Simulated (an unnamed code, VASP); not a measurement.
# Cross-check of Zn10In18O37 (partly crystallised 47In2O3-53ZnO (mol %)) between VASP and the unnamed code, part 2 of 3

Wanted: the spread between two codes on one cell, functional and k mesh. Of the first pair: The structure shown is the start of the unnamed-code relaxation below; VASP solves that cell, so the two are compared at the walk's first step.

VASP 6.6.1 and the unnamed code.

So far: Starting point; the unnamed code: relaxation, PBE.

### Step 3. VASP: single point, PBE, start cell, pair 1

Level of this step: PBE; plane waves and PAW (In_d, Zn, O) (VASP).

The same cell, functional, mesh and smearing now go to VASP, with its own data sets.

Lines of VASP's logs that name or quote its potential files are left out.

INCAR reads:

```
SYSTEM = Zn10In18O37
PREC = Accurate
ENCUT = 520
EDIFF = 1E-06
NELM = 120
ISMEAR = 0
SIGMA = 0.05
LREAL = Auto
ALGO = Normal
GGA = PE
NBANDS = 336
LORBIT = 11
LWAVE = .FALSE.
LCHARG = .FALSE.
ISIF = 2
LASPH = .TRUE.
GGA_COMPAT = .FALSE.
EFERMI = MIDGAP
KPAR = 8
```

POSCAR reads:

```
Zn10In18O37
1.0
    9.5567100000     -0.2722500000     -0.1128900000
   -0.2695300000      9.6654600000      0.0335900000
   -0.1117600000      0.0335900000      9.1664100000
In Zn O
18 10 37
Direct
    0.9245397849      0.7782545628      0.9502116669
    0.2294133081      0.1009994018      0.9333758689
    0.2766944027      0.7597911386      0.9466862869
    0.7481894297      0.3000494013      0.1928873403
    0.9477322625      0.3926213924      0.4838864226
    0.5758155333      0.6413748333      0.0530807628
    0.5940094030      0.4565915534      0.4600078778
    0.8790683378      0.1495606200      0.9215291792
    0.5710706864      0.9485898088      0.8400458891
    0.4367039318      0.9883305927      0.2001439475
    0.1930360011      0.4290164954      0.8934884180
    0.7423874034      0.0869149887      0.5668837243
    0.4432922919      0.2775146422      0.7168696960
    0.9213286754      0.7769862429      0.4406752290
    0.2610346994      0.1043692753      0.4670926179
    0.1055119738      0.5879137349      0.2074708882
    0.4162157898      0.3517068084      0.1490521119
    0.5813332106      0.7973478972      0.4297040816
    0.0718505145      0.2512844827      0.2167664941
    0.1146823873      0.9186749171      0.2234776978
    0.0635715074      0.9657109805      0.6867070484
    0.4227424365      0.6089100646      0.7024636804
    0.0681979236      0.6248022193      0.6866932373
    0.2590446337      0.4162167620      0.4673544853
    0.7727224337      0.4456239760      0.8131279450
    0.7329097219      0.7024506860      0.7003770135
    0.2653153888      0.7709730570      0.4889214501
    0.7840225080      0.9500412199      0.1835283842
    0.9480237254      0.4561764916      0.7009177453
    0.3684841360      0.5447561221      0.0149240342
    0.7757516390      0.9410379790      0.3999237582
    0.4315867955      0.6294883664      0.4794545868
    0.0985316535      0.9182736854      0.9165724013
    0.2439583675      0.7291719143      0.7096068772
    0.5900529422      0.4634412349      0.6957188349
    0.4930152430      0.7392262685      0.8622051469
    0.4206408650      0.2900649803      0.4765707474
    0.7551598573      0.6336427130      0.9122945556
    0.1110021071      0.9158594095      0.4649549071
    0.7461748182      0.2894461098      0.4470466824
    0.0814160973      0.2531867506      0.9764549611
    0.3652782870      0.2789496938      0.9339061143
    0.5459945942      0.1832868619      0.1933669478
    0.9424585287      0.7972153902      0.1944289726
    0.2304602335      0.0916915796      0.2114171999
    0.9398992225      0.4270348626      0.2500500329
    0.5884409950      0.8215650378      0.1934817158
    0.6014537173      0.4753152128      0.2174932468
    0.6023139871      0.1389857225      0.7299506236
    0.9204007491      0.1050220708      0.7023661771
    0.3941398852      0.9666338715      0.9748009548
    0.2352936747      0.4157036244      0.2468576922
    0.1040821217      0.2543271203      0.4450059492
    0.2828284340      0.4398372619      0.6868287987
    0.8898930818      0.1339229583      0.1651204297
    0.7513502706      0.3100478046      0.9616093352
    0.2445303991      0.7722575220      0.1830667520
    0.7701021172      0.9443667030      0.9592649195
    0.2620107779      0.0959352193      0.6988511241
    0.4058630421      0.9373958626      0.4237570381
    0.0845664132      0.6092460447      0.9669523977
    0.9362550485      0.7787895555      0.6917576555
    0.0807424398      0.6172072093      0.4462797348
    0.7390322323      0.6407347156      0.4824579164
    0.6437461038      0.8731810147      0.6419680494
```

KPOINTS reads:

```
Automatic mesh
0
Gamma
2 2 2
0 0 0
```

Potentials, in the order of the species: In_d, Zn and O (PBE family, release 64).

Started as:

```sh
mpirun -np 8 vasp_std
```

Numbers of over 12 decimals in the logs are rounded to 6 here.

The log of the run:

```text
[banner, memory and clock lines left out]
running    8 mpi-ranks, on    1 nodes
[...]
|                                                                             |
|           W    W    AA    RRRRR   N    N  II  N    N   GGGG   !!!           |
|           W    W   A  A   R    R  NN   N  II  NN   N  G    G  !!!           |
|           W    W  A    A  R    R  N N  N  II  N N  N  G       !!!           |
|           W WW W  AAAAAA  RRRRR   N  N N  II  N  N N  G  GGG   !            |
|           WW  WW  A    A  R   R   N   NN  II  N   NN  G    G                |
|           W    W  A    A  R    R  N    N  II  N    N   GGGG   !!!           |
|                                                                             |
|     For optimal performance we recommend to set                             |
|       NCORE = 2 up to number-of-cores-per-socket                            |
|     NCORE specifies how many cores store one orbital (NPAR=cpu/NCORE).      |
|     This setting can greatly improve the performance of VASP for DFT.       |
|     The default, NCORE=1 might be grossly inefficient on modern             |
|     multi-core architectures or massively parallel machines. Do your        |
|     Unfortunately you need to use the default for GW and RPA                |
|     calculations (for HF NCORE is supported but not extensively tested      |
|     yet).                                                                   |
|                                                                             |

 LDA part: xc-table for (Slater+PW92), standard interpolation
 POSCAR, INCAR and KPOINTS ok, starting setup
[...]
entering main loop
       N       E                     dE             d eps       ncg     rms          rms(c)
DAV:   1     0.101336696529E+05    0.10134E+05   -0.23789E+05  5376   0.246E+03
DAV:   2     0.242918210665E+04   -0.77045E+04   -0.74362E+04  5376   0.741E+02
DAV:   3     0.491875460589E+02   -0.23800E+04   -0.22332E+04  5440   0.336E+02
DAV:   4    -0.372268319674E+03   -0.42146E+03   -0.41100E+03  7160   0.139E+02
[...]
DAV:  18    -0.329616686761E+03    0.44524E-05   -0.53049E-05  7568   0.380E-02    0.141E-02
DAV:  19    -0.329616686481E+03    0.28005E-06   -0.15428E-05  6824   0.203E-02    0.728E-03
DAV:  20    -0.329616686424E+03    0.57647E-07   -0.43243E-06  4256   0.927E-03
   1 F= -.32961669E+03 E0= -.32961668E+03  d E =-.130084E-04
```

Parts of OUTCAR (step 3):

```text
  Total       15.1788291      7.9474731      8.2171868      0.1586747     -0.1564300     -0.2553979
  in kB       28.7495383     15.0529517     15.5638043      0.3005386     -0.2962871     -0.4837378
  external PRESSURE =      19.7887648 kB  Pullay stress =       0.0000000 kB

 POSITION                                       TOTAL-FORCE (eV/Angst)
 -----------------------------------------------------------------------------------
      8.51960      7.30240      8.63180         0.000889     -0.013971      0.012038
      2.06090      0.94510      8.53320        -0.014877      0.006204     -0.015034
      2.33370      7.30020      8.67200        -0.027670      0.003787     -0.014631
      7.04780      2.70290      1.69370        -0.011406      0.022599     -0.021669
      8.89730      3.55310      4.34170         0.031927      0.102310      0.070553
      5.32410      6.04420      0.44310         0.075566      0.011277      0.077272
      5.50230      4.26690      4.16490        -0.024415      0.006607     -0.038422
      8.25770      1.23720      8.35290        -0.059136     -0.053162     -0.052171
      5.10800      9.04130      7.66760         0.004964      0.021502     -0.070206
      3.88470      9.44050      1.81850         0.043126     -0.062331     -0.004738
      1.62930      4.12410      8.18270        -0.092357      0.031868     -0.036900
      7.00800      0.65700      5.11540        -0.076050      0.000606     -0.157415
      4.08150      2.58570      6.53040        -0.040747      0.002363      0.025700
      8.54620      7.27390      3.96150         0.028549     -0.000943     -0.005835
[...]
-----------------------------------------------------------------------------------
    total drift:                               -0.019675     -0.024789     -0.054499

  FREE ENERGIE OF THE ION-ELECTRON SYSTEM (eV)
  ---------------------------------------------------
  free  energy   TOTEN  =      -329.6166864237 eV

  energy  without entropy=     -329.6166734153  energy(sigma->0) =     -329.61667992

[... 1 further part left out ...]
```

The run ends at a pressure of 1.98 GPa, with forces up to 0.17 eV/Å.

### Step 4. Comparison

Known differences besides the potentials themselves: the cutoff is 420 eV in the unnamed code and 520 eV in VASP (PREC = Accurate, projectors in real space). Total energies have different zeros and are not compared.

Forces on 8 of the 65 atoms, those with the largest forces and the largest differences (eV/Å; atoms numbered as in POSCAR):

```
atom         unnamed x, y, z            VASP x, y, z
In12  -0.058, -0.016, -0.124   -0.076, 0.001, -0.157
Zn24    -0.013, 0.073, 0.001    -0.035, 0.132, 0.009
 O34    0.066, 0.076, -0.012     0.110, 0.123, 0.021
 O37   0.059, -0.048, -0.011   0.103, -0.086, -0.042
 O42     0.108, 0.040, 0.021     0.132, 0.054, 0.021
 O44  -0.080, -0.058, -0.009  -0.113, -0.108, -0.010
 O45    -0.021, 0.038, 0.000    0.012, 0.098, -0.010
 O57   0.107, -0.012, -0.007    0.167, -0.031, 0.008
```

The forces differ by 20 meV/Å r.m.s., which is 38.1 % of the r.m.s. force of 0.052 eV/Å (both taken over all components).

### Step 5. The unnamed code: relaxation, PBE

This run makes the geometry at which the two programs are then compared.

The structure compared here is the end of the unnamed-code relaxation.

This is the run of step 2 again, met here at its other cell.

### Step 6. VASP: single point, PBE, relaxed atoms in a fixed cell, pair 2

The same cell, functional, mesh and smearing now go to VASP, with its own data sets.

Changes to INCAR since step 3:

```diff
@@ -2,3 +2,3 @@
 PREC = Accurate
-ENCUT = 520
+ENCUT = 600
 EDIFF = 1E-06
```

POSCAR reads:

```
Zn10In18O37
1.0
    9.5567100000     -0.2722500000     -0.1128900000
   -0.2695300000      9.6654600000      0.0335900000
   -0.1117600000      0.0335900000      9.1664100000
In Zn O
18 10 37
Direct
    0.9239900000      0.7783700000      0.9503500000
    0.2293900000      0.1017100000      0.9334800000
    0.2767000000      0.7604300000      0.9465000000
    0.7484600000      0.2999600000      0.1931500000
    0.9478600000      0.3934100000      0.4847300000
    0.5759100000      0.6407000000      0.0534800000
    0.5938600000      0.4565400000      0.4597200000
    0.8770400000      0.1496800000      0.9208300000
    0.5704800000      0.9485200000      0.8386900000
    0.4370600000      0.9874900000      0.2001400000
    0.1915100000      0.4293100000      0.8930500000
    0.7425900000      0.0866900000      0.5657000000
    0.4436700000      0.2779200000      0.7168200000
    0.9217400000      0.7769800000      0.4408200000
    0.2617800000      0.1044200000      0.4672800000
    0.1059400000      0.5886900000      0.2074300000
    0.4161500000      0.3510500000      0.1488100000
    0.5814400000      0.7963400000      0.4292000000
    0.0716600000      0.2513200000      0.2170700000
    0.1143000000      0.9192200000      0.2229000000
    0.0643300000      0.9653500000      0.6869800000
    0.4225600000      0.6091300000      0.7022300000
    0.0686700000      0.6250100000      0.6868600000
    0.2588300000      0.4164700000      0.4672000000
    0.7729300000      0.4451100000      0.8133600000
    0.7322700000      0.7016900000      0.7007500000
    0.2653400000      0.7714400000      0.4885700000
    0.7836900000      0.9495800000      0.1831600000
    0.9495000000      0.4557600000      0.7021900000
    0.3674200000      0.5445400000      0.0152900000
    0.7757300000      0.9411500000      0.3994400000
    0.4302600000      0.6285300000      0.4787200000
    0.0985800000      0.9184600000      0.9171600000
    0.2444800000      0.7308100000      0.7092900000
    0.5903900000      0.4642400000      0.6954500000
    0.4933200000      0.7389900000      0.8622700000
    0.4211600000      0.2898000000      0.4765100000
    0.7552200000      0.6324600000      0.9126900000
    0.1109700000      0.9165000000      0.4646000000
    0.7459000000      0.2890600000      0.4473100000
    0.0800600000      0.2536600000      0.9764900000
    0.3661200000      0.2795400000      0.9336600000
    0.5461300000      0.1825500000      0.1938700000
    0.9418700000      0.7964000000      0.1944700000
    0.2304400000      0.0922900000      0.2113600000
    0.9397500000      0.4277000000      0.2505100000
    0.5888900000      0.8204900000      0.1932600000
    0.6018800000      0.4754600000      0.2180000000
    0.6035000000      0.1392700000      0.7300000000
    0.9213500000      0.1054600000      0.7022600000
    0.3946400000      0.9671500000      0.9749800000
    0.2349900000      0.4156800000      0.2470700000
    0.1036500000      0.2537500000      0.4454500000
    0.2818800000      0.4400400000      0.6865500000
    0.8898900000      0.1331200000      0.1651100000
    0.7489000000      0.3103800000      0.9620000000
    0.2460900000      0.7731800000      0.1831900000
    0.7695800000      0.9443700000      0.9588600000
    0.2629600000      0.0956500000      0.6991100000
    0.4069500000      0.9378200000      0.4241700000
    0.0835200000      0.6099300000      0.9671400000
    0.9361100000      0.7789400000      0.6920200000
    0.0819000000      0.6172100000      0.4464500000
    0.7398900000      0.6396400000      0.4827300000
    0.6432900000      0.8725800000      0.6413400000
```

KPOINTS is that of step 3.

Started as:

```sh
mpirun -np 8 vasp_std
```

The log of the run:

```text
[banner, memory and clock lines left out]
running    8 mpi-ranks, on    1 nodes
[...]
[... a notice as in an earlier step ...]

 LDA part: xc-table for (Slater+PW92), standard interpolation
 POSCAR, INCAR and KPOINTS ok, starting setup
[...]
entering main loop
       N       E                     dE             d eps       ncg     rms          rms(c)
DAV:   1     0.108632790424E+05    0.10863E+05   -0.25736E+05  5376   0.270E+03
DAV:   2     0.270942058784E+04   -0.81539E+04   -0.78635E+04  5376   0.811E+02
DAV:   3     0.121267283624E+03   -0.25882E+04   -0.24322E+04  5392   0.358E+02
DAV:   4    -0.364364689645E+03   -0.48563E+03   -0.47171E+03  7000   0.150E+02
[...]
DAV:  18    -0.329740627712E+03   -0.44078E-05   -0.68995E-05  7024   0.355E-02    0.162E-02
DAV:  19    -0.329740627673E+03    0.39596E-07   -0.16705E-05  4976   0.191E-02    0.850E-03
DAV:  20    -0.329740627693E+03   -0.20169E-07   -0.82023E-06  5208   0.109E-02
   1 F= -.32974063E+03 E0= -.32974061E+03  d E =-.326821E-04
```

OUTCAR, selected parts (step 6):

```text
  Total       11.4567122      5.8258425      6.9295583      0.3000816     -0.0089784     -0.4523474
  in kB       21.6996439     11.0344666     13.1249651      0.5683711     -0.0170057     -0.8567708
  external PRESSURE =      15.2863585 kB  Pullay stress =       0.0000000 kB

 POSITION                                       TOTAL-FORCE (eV/Angst)
 -----------------------------------------------------------------------------------
      8.51430      7.30367      8.63313        -0.002393     -0.016967     -0.037160
      2.06047      0.95198      8.53418        -0.024277      0.024043     -0.000191
      2.33360      7.30637      8.67031        -0.005288     -0.025013     -0.005576
      7.05038      2.70197      1.69607        -0.006578      0.003461      0.039671
      8.89821      3.56072      4.34944         0.001534     -0.005120     -0.019942
      5.32514      6.03767      0.44673         0.015031     -0.021478      0.015664
      5.50092      4.26643      4.16228        -0.018020     -0.022543     -0.032394
      8.23836      1.23888      8.34672         0.009762     -0.018421     -0.036731
      5.10253      9.04074      7.65524        -0.037289      0.021796     -0.007635
      3.88833      9.43228      1.81840        -0.014386     -0.023566      0.003788
      1.61469      4.12734      8.17886        -0.028567     -0.004663     -0.012952
      7.01013      0.65473      5.10452        -0.009116      0.007921     -0.015955
      4.08501      2.58951      6.52992        -0.018701     -0.010062      0.017707
      8.55012      7.27373      3.96278        -0.015055      0.021884      0.016181
[...]
-----------------------------------------------------------------------------------
    total drift:                               -0.002222     -0.016966     -0.020014

  FREE ENERGIE OF THE ION-ELECTRON SYSTEM (eV)
  ---------------------------------------------------
  free  energy   TOTEN  =      -329.7406276930 eV

  energy  without entropy=     -329.7405950110  energy(sigma->0) =     -329.74061135

[... 1 further part left out ...]
```

The run ends at a pressure of 1.53 GPa, with forces up to 0.099 eV/Å.

### Step 7. Differences

What differs besides the data sets and the points named for the pairs above, as far as they apply: the cutoff is 420 eV in the unnamed code and 600 eV in VASP (PREC = Accurate, projectors in real space). Total energies have different zeros and are not compared.

Both answers:

| quantity | unnamed code | VASP | difference |
| --- | --- | --- | --- |
| pressure (GPa) | 1.12 | 1.53 | -0.41 |
| gap on the k mesh (eV) | 0.262 | 0.241 | +0.021 |

Forces on 7 of the 65 atoms, those with the largest forces and the largest differences (eV/Å; atoms numbered as in POSCAR):

| atom | unnamed code x, y, z | VASP x, y, z |
| --- | --- | --- |
| Zn24 | 0.005, 0.042, -0.004 | -0.015, 0.097, 0.006 |
| Zn26 | -0.033, -0.025, 0.010 | -0.054, -0.059, 0.030 |
| O34 | 0.007, 0.020, 0.000 | 0.045, 0.065, 0.028 |
| O37 | 0.008, -0.015, 0.023 | 0.051, -0.050, -0.005 |
| O44 | 0.010, -0.020, 0.011 | -0.022, -0.074, 0.004 |
| O45 | 0.001, 0.004, -0.009 | 0.034, 0.061, -0.023 |
| O57 | 0.011, 0.006, 0.005 | 0.066, -0.009, 0.017 |

The forces differ by 19 meV/Å r.m.s., which is 79.4 % of the r.m.s. force of 0.024 eV/Å (both taken over all components). A gap on the mesh is an upper bound, since the band edges may lie between its points.

[end of part 2 of 3]

[Lines on the potential files, build, host, timing and source positions are cut from VASP's logs without a mark.]

[Logs are printed without paths, hosts, clocks, repeated set-up lines and the standing remarks that a program may print on its own settings, such as how far it seeks lower states.]

[Hosts, paths, dates, database ids (printed as entryN), source tags and the programs' standing remarks are cut or masked in the printed files.]

[VASP runs that did not converge can be left out without a line of their own.]
